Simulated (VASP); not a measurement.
Here is the system:

```
Bi2Te3
1.0
    4.35984     0.00000     0.00000
   -2.17992     3.77574     0.00000
    0.00000     0.00000    23.69348
Bi Te
2 3
Direct
  0.33333   0.66667   0.41348
  0.00000   0.00000   0.58652
  0.00000   0.00000   0.34008
  0.66667   0.33333   0.50000
  0.33333   0.66667   0.65992
```

Calculation: PBE GGA with D3 dispersion (Becke-Johnson damping), VASP's PBE PAW potentials (set 64) (plane waves; VASP). Numerical set-up: PREC = Normal, 400 eV cut-off, 12×12×1 Γ-centred mesh, Gaussian smearing of 0.050 eV, potentials Bi_d Te.

Problem. Predict the energy per atom (σ→0).

Solution. 
```
Item                           Result
---------------------  --------------
energy per atom (σ→0)  -4022 meV/atom
```

Only differences to runs with the same potentials and settings are physical.

The cell is a sheet with vacuum, built from Bi2Te3 (tetradymite).
